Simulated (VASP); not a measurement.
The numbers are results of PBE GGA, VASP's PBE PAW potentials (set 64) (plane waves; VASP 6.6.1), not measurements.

VASP input:

INCAR:
```
ALGO=Normal
EDIFF=1E-7
ENCUT=480
GGA=PE
ISIF=2
ISMEAR=0
LASPH=T
LCHARG=F
LMAXMIX=4
LREAL=F
LWAVE=F
NELM=100
PREC=Accurate
SIGMA=0.05
SYSTEM=AlSb
```

### POSCAR
```
AlSb
1.0
  0.0000000000   3.1158353982   3.1158353982
  3.1158353982   0.0000000000   3.1158353982
  3.1158353982   3.1158353982   0.0000000000
Al Sb
1 1
Cartesian
  0.0000000000   0.0000000000   0.0000000000
  1.5579176991   1.5579176991   1.5579176991
```

KPOINTS:
```
K-points
0
G
  8 8 8
0 0 0
```

POTCAR, in this order: Al Sb (PBE.64 set). Program: vasp_std.

Unless said otherwise, spin-orbit coupling is left out, though it shifts the bands of the heavy elements here.

**Question.** What does the run give for the energy per atom (σ→0), band gap (on the k-mesh)?

**Answer.** 
```json
{
  "energy per atom (σ→0)": "-4.107 eV/atom",
  "band gap (on the k-mesh)": "1.22 eV"
}
```

File OSZICAR:
```
...
DAV:   8    -0.821294302656E+01   -0.75869E-03   -0.65632E-03   472   0.466E-01    0.898E-02
DAV:   9    -0.821325296251E+01   -0.30994E-03   -0.50210E-04   584   0.151E-01    0.263E-02
DAV:  10    -0.821329804145E+01   -0.45079E-04   -0.40869E-05   624   0.383E-02    0.134E-02
DAV:  11    -0.821332778035E+01   -0.29739E-04   -0.54029E-05   536   0.485E-02    0.457E-03
DAV:  12    -0.821332830585E+01   -0.52550E-06   -0.66992E-07   648   0.598E-03    0.211E-03
DAV:  13    -0.821332843375E+01   -0.12790E-06   -0.71791E-08   536   0.188E-03    0.126E-03
DAV:  14    -0.821332846893E+01   -0.35176E-07   -0.28397E-08   288   0.814E-04
   1 F= -.82133285E+01 E0= -.82133285E+01  d E =-.622497E-15
```

The compound is AlSb in the zinc blende structure. It was relaxed first.
